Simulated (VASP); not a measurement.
Given:

```xyz
5
Lattice="-2.1087 2.1087 6.5220 2.1087 -2.1087 6.5220 2.1087 2.1087 -6.5220" Properties=species:S:1:pos:R:3 pbc="T T T"
Ba     2.1087     2.1087     2.0259
Ba     0.0000     0.0000     4.4960
Zn     2.1087     2.1087    -6.5220
N      2.1087     2.1087     4.6770
N      0.0000     0.0000     1.8450
```

Calculation: PBE GGA, VASP's PBE PAW potentials (set 64) (plane waves; VASP 6.6.1). Run with 500 eV cut-off, Gaussian smearing of 0.050 eV, potentials Ba_sv Zn N.

Unless said otherwise, spin-orbit coupling is left out, though it shifts the bands of the heavy elements here.

Question: Give the energies of bands 11 to 24 at the high-symmetry points, in eV from the valence-band maximum.

Answer: 
| band | Γ | X | P | N | M | S | R |
|---|---|---|---|---|---|---|---|
| 11 | -6.74 | -6.75 | -6.75 | -6.79 | -6.74 | -6.79 | -6.75 |
| 12 | -6.74 | -6.74 | -6.75 | -6.78 | -6.74 | -6.78 | -6.74 |
| 13 | -6.74 | -6.73 | -6.72 | -6.71 | -6.74 | -6.71 | -6.73 |
| 14 | -6.74 | -6.66 | -6.66 | -6.70 | -6.70 | -6.70 | -6.66 |
| 15 | -6.70 | -6.59 | -6.59 | -6.51 | -6.62 | -6.52 | -6.58 |
| 16 | -2.97 | -2.86 | -2.80 | -3.43 | -4.04 | -3.64 | -2.94 |
| 17 | -1.78 | -1.52 | -1.66 | -2.56 | -1.37 | -2.31 | -1.52 |
| 18 | -0.92 | -1.47 | -1.32 | -1.71 | -0.62 | -1.72 | -1.51 |
| 19 | -0.92 | -1.10 | -1.32 | -1.69 | -0.62 | -1.64 | -1.10 |
| 20 | 0.00 | -0.26 | -0.19 | -1.51 | -0.15 | -1.41 | -0.27 |
| 21 | 0.00 | -0.14 | -0.19 | -1.02 | -0.15 | -1.02 | -0.25 |
| 22 | 0.82 | 0.48 | 1.07 | 1.62 | 1.08 | 1.38 | 0.51 |
| 23 | 1.33 | 2.34 | 1.07 | 2.92 | 2.58 | 3.21 | 2.34 |
| 24 | 2.59 | 2.55 | 3.54 | 4.05 | 2.58 | 3.96 | 2.64 |

The gap is indirect, 0.48 eV, from the valence maximum at Γ to the conduction minimum at X.

The structure comes from a computed database's Ba2ZnN2 entry (I4/mmm); how it stands against other phases isn't given here. It was relaxed first.
